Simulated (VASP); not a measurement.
```
AgMn3N
1.0
    3.73017     0.00000     0.00000
    0.00000     3.73017     0.00000
    0.00000     0.00000     3.73017
Mn Ag N
3 1 1
Direct
  0.00000   0.50000   0.50000
  0.50000   0.00000   0.50000
  0.50000   0.50000   0.00000
  0.00000   0.00000   0.00000
  0.50000   0.50000   0.50000
```

The numbers are results of LDA (Ceperley-Alder, Perdew-Zunger), VASP's LDA PAW potentials (set 64) (plane waves; VASP), not measurements. Run with 520 eV cut-off, 9×9×9 Γ-centred mesh, tetrahedra with Blöchl corrections, potentials Mn_pv Ag N.

Problem. Tabulate the total density of states (states/eV per cell) against energy (eV; zero at the valence-band maximum or, without a gap, the Fermi level).

Solution. 
| E (eV) | DOS (states/eV) |
|---|---|
| -9.94 | 0.00 |
| -9.56 | 0.00 |
| -9.27 | 0.00 |
| -8.89 | 0.00 |
| -8.60 | 0.55 |
| -8.22 | 2.89 |
| -7.84 | 2.60 |
| -7.55 | 1.94 |
| -7.17 | 3.01 |
| -6.88 | 1.77 |
| -6.50 | 3.63 |
| -6.21 | 1.25 |
| -5.83 | 8.95 |
| -5.45 | 7.09 |
| -5.16 | 4.45 |
| -4.78 | 3.77 |
| -4.49 | 3.01 |
| -4.11 | 0.64 |
| -3.73 | 0.00 |
| -3.44 | 0.36 |
| -3.06 | 1.50 |
| -2.77 | 3.60 |
| -2.39 | 9.00 |
| -2.01 | 4.17 |
| -1.72 | 3.93 |
| -1.34 | 4.84 |
| -1.05 | 5.90 |
| -0.67 | 6.43 |
| -0.29 | 7.43 |
| 0.00 | 5.93 |
| 0.38 | 8.88 |
| 0.67 | 4.63 |
| 1.05 | 2.73 |
| 1.34 | 4.31 |
| 1.72 | 3.16 |
| 2.10 | 1.25 |
| 2.39 | 0.83 |
| 2.77 | 0.00 |
| 3.06 | 0.00 |
| 3.44 | 0.00 |
Within 2 eV below the Fermi level the largest weight inside VASP's projection spheres is Mn d.

The structure comes from a computed database's Mn3AgN entry (Pm-3m); how it stands against other phases isn't given here. It was relaxed first, which changed the volume by -19 %. The run is not spin-polarised, so no magnetic state was tried. The electron count is odd and the run is not spin-polarised, which forces a metal.
